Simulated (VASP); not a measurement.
VASP runs on CoSr2Cl2O2 (space group I4/mmm) share one base input (LDA (Ceperley-Alder, Perdew-Zunger), plane waves, VASP's LDA PAW potentials (set 64)) and change the settings named in each case.

### INCAR
```
ALGO = Normal
EDIFF = 1E-6
ENCUT = 400
ISIF = 2
ISMEAR = -1
ISPIN = 2
LASPH = .TRUE.
LCHARG = .FALSE.
LMAXMIX = 4
LORBIT = 11
LREAL = .FALSE.
LWAVE = .FALSE.
NELM = 100
PREC = Accurate
SIGMA = 0.05
SYSTEM = Sr2Co(ClO)2
```

**KPOINTS**
```
K-points
0
gamma
  4 4 4
```

### POSCAR
```
Sr2Co(ClO)2
1
   -2.0410480000     2.0410480000     7.7047950000
    2.0410480000    -2.0410480000     7.7047950000
    2.0410480000     2.0410480000    -7.7047950000
Sr Co Cl O
2 1 2 2
Direct
  0.3925000000   0.3925000000   0.0000000000
  0.6075000000   0.6075000000   0.0000000000
  0.0000000000   0.0000000000   0.0000000000
  0.8202000000   0.8202000000   0.0000000000
  0.1798000000   0.1798000000   0.0000000000
  0.0000000000   0.5000000000   0.5000000000
  0.5000000000   0.0000000000   0.5000000000
```

POTCAR, in this order: Sr_sv Co Cl O (LDA.64 set). Program: vasp_std. The INCAR's line for the spin-polarised start is left out here.

```tsv
change	E(σ→0) (eV/atom)	pressure (GPa)	largest force (eV/Å)	gap on the mesh (eV)	moment (μB)	−TS (eV)
base run	-6.0889	-10.37	0.318	0.00	2.34	-0.0377
GGA = PS, POTCAR Sr_sv Co Cl O (PBE.64 set)	-5.7776	___	___	0.00	___	___
GGA_COMPAT = .FALSE., ISPIN removed, LNONCOLLINEAR = .TRUE., LSORBIT = .TRUE., another spin-polarised start, program vasp_ncl	-6.1186	-10.37	0.318	0.00	-	-0.0385
KPOINTS 2×2×2 Γ-centred mesh	-6.0985	-10.01	0.108	0.00	2.50	-0.0509
LDAU = .TRUE., LDAUJ = 0 0 0 0, LDAUL = -1 2 -1 -1, LDAUTYPE = 2, LDAUU = 0 4.0 0 0	-5.8588	___	___	___	___	___
```

**Question.** Complete the blanks.

**Answer.** 
- GGA = PS, POTCAR Sr_sv Co Cl O (PBE.64 set), pressure (GPa): -7.07
- GGA = PS, POTCAR Sr_sv Co Cl O (PBE.64 set), largest force (eV/Å): 0.304
- GGA = PS, POTCAR Sr_sv Co Cl O (PBE.64 set), moment (μB): 2.38
- GGA = PS, POTCAR Sr_sv Co Cl O (PBE.64 set), −TS (eV): -0.0261
- LDAU = .TRUE., LDAUJ = 0 0 0 0, LDAUL = -1 2 -1 -1, LDAUTYPE = 2, LDAUU = 0 4.0 0 0, pressure (GPa): -8.51
- LDAU = .TRUE., LDAUJ = 0 0 0 0, LDAUL = -1 2 -1 -1, LDAUTYPE = 2, LDAUU = 0 4.0 0 0, largest force (eV/Å): 0.347
- LDAU = .TRUE., LDAUJ = 0 0 0 0, LDAUL = -1 2 -1 -1, LDAUTYPE = 2, LDAUU = 0 4.0 0 0, gap on the mesh (eV): 0.23
- LDAU = .TRUE., LDAUJ = 0 0 0 0, LDAUL = -1 2 -1 -1, LDAUTYPE = 2, LDAUU = 0 4.0 0 0, moment (μB): 2.99
- LDAU = .TRUE., LDAUJ = 0 0 0 0, LDAUL = -1 2 -1 -1, LDAUTYPE = 2, LDAUU = 0 4.0 0 0, −TS (eV): -0.0019

Energies of different potentials or functionals have different zeros.  The runs start from 3 μB on Co. With one Co in the cell the order is ferromagnetic; antiferromagnetic order, which the real compound has, needs a larger cell and wasn't run, so gaps and moments hold for the ferromagnetic state only. At 400 eV the pressure can carry a Pulay error. The 4×4×4 mesh isn't shown to be converged for the metallic state: from 2×2×2 to 4×4×4 the largest force goes from 0.108 to 0.318 eV/Å, and no denser mesh is given. Forces, moments and −TS of the metallic runs therefore hold for this mesh only, and small differences between them and the run with U may come from it.

Left out are runs that ran out of time, are held back, or changed the cell or the kind of run, fixed moments of cells without a moment, rows past the twelfth, gaps on odd meshes, pressures of charged cells and columns that move by less than the noise.

The structure comes from a computed database's CoSr2Cl2O2 entry; how it stands against other phases isn't given here. The cell was not relaxed at this level, forces remain on its atoms, its lattice was scaled by up to 2.5 %.
